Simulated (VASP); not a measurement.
# TiAs (zincblende type) (F-43m) in VASP: notebook, part 2 of 2

VASP 6.6.1.

**3. Single point, PBE (24.52 Å³/atom)**

This run uses another cell than the first one, of 24.52 Å³/atom.

File INCAR:

```
SYSTEM = TiAs
  PREC = Accurate
  ENCUT = 500
  EDIFF = 1E-6
  ISMEAR = -1
  SIGMA = 0.03
  LREAL = .False.
  LASPH = .True.
  NELM = 120
  ALGO = Normal
  ISIF = 2
  LWAVE = .False.
  LCHARG = .True.
  GGA = PE
  LELF = .True.
  LVHAR = .True.
  NBANDS = 16
  GGA_COMPAT = .False.
```

File KPOINTS:

```
regular mesh
0
Gamma
  12 12 12
  0 0 0
```

File POSCAR:

```
TiAs
1.0
    0.0000000000      2.9051131766      2.9051131766
    2.9051131766      0.0000000000      2.9051131766
    2.9051131766      2.9051131766      0.0000000000
Ti As
1 1
Direct
    0.0000000000      0.0000000000      0.0000000000
    0.2500000000      0.2500000000      0.2500000000
```

Potentials or basis: VASP PAW PBE potentials, release 64 (Ti_sv, As).

The run is started by

```
> cat potpaw_PBE.64/Ti_sv/POTCAR potpaw_PBE.64/As/POTCAR > POTCAR
> mpirun -np 1 vasp_std > vasp.out
```

OUTCAR:

```text
SYSTEM = TiAs
   PREC = Accurate
   ENCUT = 500
   EDIFF = 1E-6
   ISMEAR = -1
   LREAL = .False.
   LASPH = .True.
   NELM = 120
   ISIF = 2
   GGA = PE

 ion  position               nearest neighbor table
   1  0.000  0.000  0.000-   2 2.52   2 2.52   2 2.52   2 2.52
   2  0.250  0.250  0.250-   1 2.52   1 2.52   1 2.52   1 2.52

  LATTYP: Found a face centered cubic cell.
 ALAT       =     5.8102263532

  Lattice vectors:

 A1 = (   0.0000000000,   2.9051131766,   2.9051131766)
 A2 = (   2.9051131766,   0.0000000000,   2.9051131766)
 A3 = (   2.9051131766,   2.9051131766,   0.0000000000)

Analysis of symmetry for initial positions (statically):
=====================================================================
 Subroutine PRICEL returns:
 Original cell was already a primitive cell.

 Routine SETGRP: Setting up the symmetry group for a
 face centered cubic supercell.

 Subroutine GETGRP returns: Found 24 space group operations
 (whereof 24 operations were pure point group operations)
 out of a pool of 48 trial point group operations.

The static configuration has the point symmetry T_d .

Analysis of symmetry for dynamics (positions and initial velocities):
=====================================================================
 Subroutine PRICEL returns:
 Original cell was already a primitive cell.

 Routine SETGRP: Setting up the symmetry group for a
 face centered cubic supercell.

 Subroutine GETGRP returns: Found 24 space group operations
 (whereof 24 operations were pure point group operations)
 out of a pool of 48 trial point group operations.

The dynamic configuration has the point symmetry T_d .

 Subroutine INISYM returns: Found 24 space group operations
 (whereof 24 operations are pure point group operations),
 and found     1 'primitive' translations

----------------------------------------------------------------------------------------

                                     Primitive cell

  volume of cell :      49.0365

  direct lattice vectors                    reciprocal lattice vectors
     0.000000000  2.905113177  2.905113177    -0.172110334  0.172110334  0.172110334
     2.905113177  0.000000000  2.905113177     0.172110334 -0.172110334  0.172110334
     2.905113177  2.905113177  0.000000000     0.172110334  0.172110334 -0.172110334

  length of vectors
     4.108450455  4.108450455  4.108450455     0.298103844  0.298103844  0.298103844

  position of ions in fractional coordinates (direct lattice)
     0.000000000  0.000000000  0.000000000
     0.250000000  0.250000000  0.250000000

  ion indices of the primitive-cell ions
   primitive index   ion index
                 1           1
                 2           2

----------------------------------------------------------------------------------------

 KPOINTS: regular mesh

Automatic generation of k-mesh.
 Grid dimensions read from file:
 generate k-points for:   12   12   12

 Generating k-lattice:

  Cartesian coordinates                     Fractional coordinates (reciprocal lattice)
    -0.014342528  0.014342528  0.014342528     0.083333333  0.000000000  0.000000000
     0.014342528 -0.014342528  0.014342528     0.000000000  0.083333333  0.000000000
     0.014342528  0.014342528 -0.014342528     0.000000000  0.000000000  0.083333333

  Length of vectors
     0.024841987  0.024841987  0.024841987

  Shift w.r.t. Gamma in fractional coordinates (k-lattice)
     0.000000000  0.000000000  0.000000000

 Subroutine IBZKPT returns following result:
 ===========================================

 Found     72 irreducible k-points:

 Following reciprocal coordinates:
            Coordinates               Weight
  0.000000  0.000000  0.000000      1.000000
  0.083333  0.000000  0.000000      8.000000
  0.166667  0.000000  0.000000      8.000000
  0.250000  0.000000  0.000000      8.000000
  0.333333  0.000000  0.000000      8.000000
  0.416667  0.000000  0.000000      8.000000
[... 16 lines left out ...]
  0.500000  0.166667  0.000000     24.000000
 -0.416667  0.166667  0.000000     24.000000
 [... further k-points ...]
   k-points           NKPTS =     72   k-points in BZ     NKDIM =     72   number of bands    NBANDS=     16
   number of dos      NEDOS =    301   number of ions     NIONS =      2
   total plane-waves  NPLWV =  27000
   dimension x,y,z NGX =    30 NGY =   30 NGZ =   30
   dimension x,y,z NGXF=    60 NGYF=   60 NGZF=   60
   ions per type =               1   1
   NGX,Y,Z   is equivalent  to a cutoff of  12.14, 12.14, 12.14 a.u.
   NGXF,Y,Z  is equivalent  to a cutoff of  24.28, 24.28, 24.28 a.u.
 SYSTEM =  TiAs
   PREC   = accura    normal or accurate (medium, high low for compatibility)
   ISTART =      0    job   : 0-new  1-cont  2-samecut
   ICHARG =      2    charge: 1-file 2-atom 10-const
   ISPIN  =      1    spin polarized calculation?
   LNONCOLLINEAR =      F non collinear calculations
   LSORBIT =      F    spin-orbit coupling
   LASPH  =      T    aspherical Exc in radial PAW
   ENCUT  =  500.0 eV  36.75 Ry    6.06 a.u.   7.49  7.49  7.49*2*pi/ulx,y,z
   NELM   =    120;   NELMIN=  2; NELMDL= -5     # of ELM steps
   EDIFF  = 0.1E-05   stopping-criterion for ELM
   LREAL  =      F    real-space projection
   EDIFFG = 0.1E-04   stopping-criterion for IOM
   NSW    =      0    number of steps for IOM
   IBRION =     -1    ionic relax: 0-MD 1-quasi-New 2-CG
   NFREE  =      0    steps in history (QN), initial steepest desc. (CG)
   ISIF   =      2    stress and relaxation
   ISYM   =      2    0-nonsym 1-usesym 2-fastsym
   POTIM  = 0.5000    time-step for ionic-motion
   TEBEG  =    0.0;   TEEND  =   0.0 temperature during run
   PSTRESS=    0.0 pullay stress
   NELECT =      17.0000    total number of electrons
   NUPDOWN=      -1.0000    fix difference up-down
   EMIN   =  10.00;   EMAX   =-10.00  energy-range for DOS
   EFERMI =   0.00;   METHOD = LEGACY
   ISMEAR =    -1;   SIGMA  =   0.03  broadening in eV -4-tet -1-fermi 0-gaus
   EFERMI_NEDOS =   21; number of points for ismear=-14 and -15
   IALGO  =     38    algorithm
   IMIX   =      4    mixing-type and parameters
     AMIX     =   0.40;   BMIX     =  1.00
     AMIX_MAG =   1.60;   BMIX_MAG =  1.00
  volume/ion in A,a.u.               =      24.52       165.46
  Fermi-wavevector in a.u.,A,eV,Ry     =   1.150054  2.173286 17.995382  1.322623
  Thomas-Fermi vector in A             =   2.286720
   LORBIT       =      0    0 simple, 1 ext, 2 COOP (PROOUT), +10 PAW based schemes
   GGA     = PE    functional components
   LHFCALC =     F    Hartree Fock is set to
   AEXX    =    0.0000 exact exchange contribution
   IVDW    =     0    specifies the selected vdW correction
   LEPSILON=     F    determine dielectric tensor
   LRPA    =     F    only Hartree local field effects (RPA)
 non-spin polarized calculation
  energy-cutoff  :      500.00
  volume of cell :       49.04
 maximum number of plane-waves:      1267
 NGX is ok and might be reduce to    30
   NGX = 15   NGY = 15   NGZ = 15

 number of electron      16.9999997 magnetization

 Free energy of the ion-electron system (eV)
  ---------------------------------------------------
  ext. energy  EPLUGINS =         0.00000000
  ---------------------------------------------------
  free energy    TOTEN  =       -13.07120569 eV

  energy without entropy =      -13.06464927  energy(sigma->0) =      -13.06792748

 E-fermi :   4.4293     XC(G=0):  -9.4016

 val. band max:        4.4190813778   @ k =   0.3333   0.1667   0.0000
 cond. band min:       4.4346053290   @ k =  -0.2500   0.3333   0.0833
 fundamental gap:      0.0155239511
 Fermi energy:         4.4293343439

 k-point     1 :       0.0000    0.0000    0.0000
  band No.  band energies     occupation
      1     -53.2532      2.00000
      2     -29.5005      2.00000
      3     -29.5005      2.00000
      4     -29.5005      2.00000
      5      -6.9517      2.00000
      6       1.9594      2.00000
[... 8 lines left out ...]
     15      11.6639      0.00000
     16      11.6639      0.00000

 k-point     2 :       0.0833    0.0000    0.0000
  band No.  band energies     occupation
      1     -53.2531      2.00000
      2     -29.5022      2.00000
      3     -29.5008      2.00000
      4     -29.5007      2.00000
      5      -6.9005      2.00000
      6       1.8227      2.00000
[... 8 lines left out ...]
     15      11.6454      0.00000
     16      11.8050      0.00000
[... 387 lines left out ...]
      5      -6.0106      2.00000
      6       0.5996      2.00000
[... 8 lines left out ...]
     15      11.7736      0.00000
     16      13.0009      0.00000

 k-point    24 :      -0.4167    0.1667    0.0000
  band No.  band energies     occupation
      1     -53.2515      2.00000
      2     -29.5236      2.00000
      3     -29.5084      2.00000
      4     -29.5052      2.00000
      5      -5.9931      2.00000
      6       0.6161      2.00000
[... 8 lines left out ...]
     15      11.7324      0.00000
     16      12.8554      0.00000

 [... further k-points ...]
[... 5 lines left out ...]
  --------------------------------------------------------------------------------------
  -------------------------------------------------------------------------------------
  Total       -0.4809219     -0.4809219     -0.4809219      0.0000000      0.0000000      0.0000000
  in kB      -15.7132472    -15.7132472    -15.7132472      0.0000000      0.0000000      0.0000000
  external PRESSURE =     -15.7132472 kB  Pullay stress =       0.0000000 kB

 VOLUME and BASIS-vectors are now :
 -----------------------------------------------------------------------------
  energy-cutoff  :      500.00
  volume of cell :       49.04
      direct lattice vectors                 reciprocal lattice vectors
     0.000000000  2.905113177  2.905113177    -0.172110334  0.172110334  0.172110334
     2.905113177  0.000000000  2.905113177     0.172110334 -0.172110334  0.172110334
     2.905113177  2.905113177  0.000000000     0.172110334  0.172110334 -0.172110334

 POSITION                                       TOTAL-FORCE (eV/Angst)
 -----------------------------------------------------------------------------------
      0.00000      0.00000      0.00000         0.000000      0.000000      0.000000
      1.45256      1.45256      1.45256        -0.000000     -0.000000     -0.000000
 -----------------------------------------------------------------------------------
    total drift:                                0.000000      0.000000      0.000000

  FREE ENERGIE OF THE ION-ELECTRON SYSTEM (eV)
  ---------------------------------------------------
  free  energy   TOTEN  =       -13.0712056897 eV

  energy  without entropy=      -13.0646492706  energy(sigma->0) =      -13.06792748
```

stdout:

```text
POSCAR found type information on POSCAR TiAs
 POSCAR found :  2 types and       2 ions
 scaLAPACK will be used
 LDA part: xc-table for (Slater+PW92), standard interpolation
 POSCAR, INCAR and KPOINTS ok, starting setup
 FFT: planning ... GRIDC
 FFT: planning ... GRID_SOFT
 FFT: planning ... GRID
 WAVECAR not read
 entering main loop
```

Run time: 80 s. Hardware: 1 thread of Intel Xeon 8481C, shared host; peak memory 0.2 GiB.

What came out:

```yaml
Free_energy: -13.0712 eV
Pressure: -1.6 GPa
Band_gap_on_the_k_mesh: zero (an odd number of electrons rules out a gap without spin polarisation)
```

Levels at points of the mesh, in eV from the Fermi level:
```tsv
k point	band 6	band 7	band 8	band 9	band 10	band 11
(0.00, 0.00, 0.00)	-2.47	-2.47	-2.47	0.37	0.37	2.74
(0.50, 0.00, 0.00)	-4.06	-2.21	-2.21	0.56	0.56	0.66
(0.50, 0.50, 0.00)	-4.10	-1.83	-1.83	-0.54	0.81	0.82
```

Caveat: an odd number of electrons without spin polarisation forces a metal; a magnetic or distorted state may lie lower.

**4. Single point, PBE (22.72 Å³/atom)**

This run uses another cell than the first one, of 22.72 Å³/atom.

File INCAR:

```
ALGO = Normal ; EDIFF = 1E-6
ENCUT = 500 ; GGA = PE
GGA_COMPAT = False ; ISIF = 2
ISMEAR = -1 ; LASPH = True
LCHARG = False ; LREAL = False
LWAVE = False ; NBANDS = 16
NELM = 120 ; PREC = Accurate
SIGMA = 0.03
```

File KPOINTS:

```
k-points
0
Gamma
  12 12 12
```

File POSCAR:

```
TiAs
1.0
    0.0000000000      2.8324546781      2.8324546781
    2.8324546781      0.0000000000      2.8324546781
    2.8324546781      2.8324546781      0.0000000000
Ti As
1 1
Direct
    0.0000000000      0.0000000000      0.0000000000
    0.2500000000      0.2500000000      0.2500000000
```

The run is started by

```
> cat potpaw_PBE.64/Ti_sv/POTCAR potpaw_PBE.64/As/POTCAR > POTCAR
> mpirun -np 1 vasp_std > vasp.out
```

Run time: 40 s. Hardware: 1 thread of Intel Xeon 8481C, shared host; peak memory 0.2 GiB.

The run converged. Its results:

- Free energy: -13.0437 eV
- Pressure: 4.4 GPa
- Band gap on the k mesh: zero (an odd number of electrons rules out a gap without spin polarisation)

Levels at points of the mesh, in eV from the Fermi level:
| k point | band 5 | band 6 | band 7 | band 8 | band 9 | band 10 | band 11 | band 12 |
| --- | --- | --- | --- | --- | --- | --- | --- | --- |
| (0.00, 0.00, 0.00) | -11.65 | -2.60 | -2.60 | -2.60 | 0.42 | 0.42 | 3.11 | 4.84 |
| (0.50, 0.00, 0.00) | -10.64 | -4.27 | -2.32 | -2.32 | 0.64 | 0.64 | 0.77 | 2.99 |
| (0.50, 0.50, 0.00) | -10.31 | -4.35 | -1.85 | -1.85 | -0.64 | 0.92 | 0.98 | 1.29 |

Caveat: the cell stands under pressure; an odd number of electrons without spin polarisation forces a metal; a magnetic or distorted state may lie lower.

**5. Overview**

| cell | gap on the mesh (eV) | pressure (GPa) |
| --- | --- | --- |
| a = 4.041 Å, angles 60.0°, 2 atoms | none | 2.2 |
| a = 4.108 Å, angles 60.0°, 2 atoms | none | -1.6 |
| a = 4.006 Å, angles 60.0°, 2 atoms | none | 4.4 |

Alike in all rows: task single point; level PBE; potentials or basis VASP PAW PBE potentials, release 64 (Ti_sv, As); no spin polarisation; k mesh 12 × 12 × 12; cutoff (eV) 500; smearing fermi-dirac 0.03 eV.

Caveats: an odd number of electrons without spin polarisation forces a metal; a magnetic or distorted state may lie lower; the cell stands under pressure (at least some runs).

Total energies depend on the potentials used, so only differences within one code and one set of settings carry meaning.

The gap in the log of VASP goes by the Fermi energy; the results here count the filled bands.